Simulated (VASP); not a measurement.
Energy against volume of EuO (rock salt). All values below come from PBE GGA, VASP's PBE PAW potentials (set 64) (plane waves; VASP 6.6.1). Run with 520 eV cut-off, 9×9×9 Γ-centred mesh, Gaussian smearing of 0.050 eV, potentials Eu_2 O.

The 4f electrons are frozen in the core of the lanthanide potential, so 4f levels, which can set the real gap, and their magnetism are missing.

| V (Å³/atom) | E (eV/atom) |
|---|---|
| 14.492 | -6.58830 |
| 14.955 | -6.60529 |
| 15.418 | -6.61078 |
| 15.880 | -6.60660 |

Fit these four points and predict the energy of the run at 16.343 Å³/atom.

A cubic in V^(−2/3), the third-order Birch-Murnaghan form, passes through the four points with V0 = 15.44 Å³/atom and B0 = 111 GPa, and gives -6.5943 eV/atom there. The run gave -6.5942 eV/atom, +0.0 meV/atom from the fit; all five points give B0 = 111 GPa.

The compound is EuO in the rock salt structure. It was relaxed first, which changed the volume by -9 %.
